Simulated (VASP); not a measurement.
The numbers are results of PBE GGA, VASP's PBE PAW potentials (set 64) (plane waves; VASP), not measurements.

The input files of a VASP run:

File KPOINTS:
```
Automatic
0
Gamma
 6 6 6
0 0 0
```

POSCAR:
```
SrTe
4.7542910
  0.0000000000   0.7071068202   0.7071068202
  0.7071068202   0.0000000000   0.7071068202
  0.7071068202   0.7071068202   0.0000000000
Sr Te
1 1
Cartesian
  0.0000000000   0.0000000000   0.0000000000
  0.6755563744   0.7071068202   0.7071068202
```

### INCAR
```
SYSTEM = SrTe
PREC = Accurate
ENCUT = 480
EDIFF = 1E-7
NELM = 100
ALGO = Normal
LREAL = .FALSE.
LASPH = .TRUE.
ISMEAR = 0
SIGMA = 0.05
GGA = PE
LMAXMIX = 4
LWAVE = .FALSE.
LCHARG = .FALSE.
ISIF = 2
```

POTCAR, in this order: Sr_sv Te (PBE.64 set). Program: vasp_std.

Question: What will the output report for the number of irreducible k-points (NKPTS), number of bands (NBANDS), largest plane-wave count, number of space-group operations, FFT grid (NGX, NGY, NGZ)?

Answer: 
| Item | Value |
|---|---|
| number of irreducible k-points (NKPTS) | 30 |
| number of bands (NBANDS) | 12 |
| largest plane-wave count | 1837 |
| number of space-group operations | 8 |
| FFT grid (NGX, NGY, NGZ) | 36 × 36 × 36 |

The compound is SrTe in the rock salt structure. This cell was strained or had an atom moved on purpose.
